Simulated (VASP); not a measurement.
VASP runs on SnSe2 (atoms displaced from the space group 164 structure) share one base input (PBE GGA, plane waves, VASP's PBE PAW potentials (set 64)) and change the settings named in each case.

### INCAR
```
ALGO  =  Normal
EDIFF  =  1E-6
ENCUT  =  400
GGA  =  PE
ISIF  =  2
ISMEAR  =  0
LASPH  =  .TRUE.
LCHARG  =  .FALSE.
LMAXMIX  =  4
LREAL  =  .FALSE.
LWAVE  =  .FALSE.
NELM  =  100
PREC  =  Accurate
SIGMA  =  0.05
SYSTEM  =  SnSe2
```

POSCAR:
```
SnSe2
1
    1.9012880000    -3.2833080000     0.0000000000
    1.9012880000     3.2833080000     0.0000000000
    0.0000000000     0.0000000000     6.3106940000
Sn Se
1 2
Direct
  0.0000000000   0.0000000000   0.0000000000
  0.3333330000   0.6666670000   0.2500000000
  0.6883030000   0.3549690000   0.7500000000
```

### KPOINTS
```
Regular mesh
0
gamma
 6 6 3
0 0 0
```

POTCAR, in this order: Sn_d Se (PBE.64 set). Program: vasp_std.

```
change                                       E(σ→0) (eV/atom)  largest force (eV/Å)
-------------------------------------------  ----------------  --------------------
base run                                              -3.9263                 0.472
ENCUT = 520, POTCAR Sn_d Se_GW (PBE.64 set)           -3.9284                 0.469
ENCUT = 520, POTCAR Sn Se (PBE.64 set)                -3.9366                   ___
ENCUT = 520                                           -3.9263                 0.472
ENCUT = 800                                           -3.9264                 0.472
```

Complete the blanks.

- ENCUT = 520, POTCAR Sn Se (PBE.64 set), largest force (eV/Å): 0.462

Energies of different potentials or functionals have different zeros. Unless said otherwise, spin-orbit coupling is left out, though it shifts the bands of the heavy elements here.

Left out are runs that ran out of time, are held back, or changed the cell or the kind of run, fixed moments of cells without a moment, rows past the twelfth, gaps on odd meshes, pressures of charged cells and columns that move by less than the noise.

The compound is SnSe2 in the 1T layered structure. The cell was not relaxed at this level, it is distorted from the ideal structure.
